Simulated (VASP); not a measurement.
Runs of VASP 6.6.1 on MgBe. Symmetry: P6mm, No. 183, hexagonal system. Conventional cell: a = 2.400 Å, b = 2.400 Å, c = 4.901 Å, α = 90.00°, β = 90.00°, γ = 120.00°. Around Mg (site symmetry 6mm) lie 1 Be at 2.22 Å and 6 Mg at 2.40 Å. Be (site symmetry 6mm) is surrounded by 1 Mg at 2.22 Å and 6 Be at 2.40 Å. The cell was built by a generator and needn't be a form met in nature.

```tsv
task	level	potentials or basis	cell	k mesh	cutoff (eV)	smearing	grid for exact exchange (PRECFOCK)	exchange at q = 0	other keys	mesh quality	gap on the mesh (eV)	pressure (GPa)	relaxed volume (Å³/atom)	largest force (eV/Å)
single point	PBEsol0	VASP PAW PBE potentials, release 64 (Mg, Be)	as given	7 × 7 × 3	520	methfessel-paxton 0.2 eV	Fast	truncated	ISYM = 3; ALGO = Normal	coarse	none	32.2	-	1.39
relaxation of cell and atoms	PBE	VASP PAW PBE potentials, release 64 (Mg, Be)	relaxed	13 × 13 × 6	600	methfessel-paxton 0.2 eV	-	-	-	not flagged	none	0.0	17.45	0.01
relaxation of cell and atoms	r2SCAN+D4	VASP PAW PBE potentials, release 64 (Mg, Be)	relaxed	13 × 13 × 6	600	methfessel-paxton 0.1 eV	-	-	-	not flagged	none	0.0	(b)	0.01
relaxation of cell and atoms	r2SCAN	VASP PAW PBE potentials, release 64 (Mg, Be)	relaxed	13 × 13 × 6	600	methfessel-paxton 0.1 eV	-	-	-	not flagged	none	0.0	(a)	-
relaxation of cell and atoms	PBEsol	VASP PAW PBE potentials, release 64 (Mg, Be)	relaxed	13 × 13 × 6	600	methfessel-paxton 0.2 eV	-	-	-	not flagged	none	0.0	17.15	-
single point	PBE	VASP PAW PBE potentials, release 64 (Mg, Be)	as given	13 × 13 × 6	520	fermi-dirac 0.05 eV	-	-	-	not flagged	none	33.7	-	1.73
atomic charges	PBE0+D2	VASP PAW PBE potentials, release 64 (Mg_pv, Be_sv)	as given	7 × 7 × 3	520	methfessel-paxton 0.1 eV	Fast	default	-	coarse	none	31.6	-	1.36
relaxation of cell and atoms	LAK	VASP PAW PBE potentials, release 64 (Mg, Be)	relaxed	13 × 13 × 6	600	methfessel-paxton 0.1 eV	-	-	-	not flagged	none	0.0	17.10	-
```

Alike in all rows: no spin polarisation.

**Question.** Estimate the missing entries.

**Answer.** (a) 17.18; (b) 16.98.

Caveats: some runs use coarse meshes; the PAW data sets were made with another functional, which shifts forces and pressure a little (some runs); the volume moved by over 15 % at a fixed basis, so the end points are rough (some runs); the pressure on the cell as given is tens of GPa (some runs); pairwise dispersion overbinds metals, which lowers pressure and volume (some runs); forces of over 1 eV/Å show positions far from the minimum, so gaps and moduli don't describe the material at rest (some runs); atom-pairwise D2, TS and ULG terms overbind metals (some runs).

A gap of «none» marks a metal or a gap under the smearing width.

The runs don't all hold the same shells in valence.

Cost: 8 timed runs behind this (inputs of 2 atoms) needed 14 s to 5.3 min of wall time each (median 3.3 min), on one MPI rank of Intel Xeon Platinum 8259CL (Skylake/Cascade Lake) or Intel Xeon Platinum 8559C (Emerald Rapids). For example: PBE single point, 14 s; PBEsol cell relaxation, 48 s; PBE cell relaxation, 61 s; PBEsol0 single point, 3.8 min; r2SCAN cell relaxation, 3.9 min; r2SCAN+D4 cell relaxation, 5.3 min. Launch command of the longest: `mpirun -np 1 vasp_std > vasp.out`. Each time covers all that its run computed. The hosts were shared with other jobs.
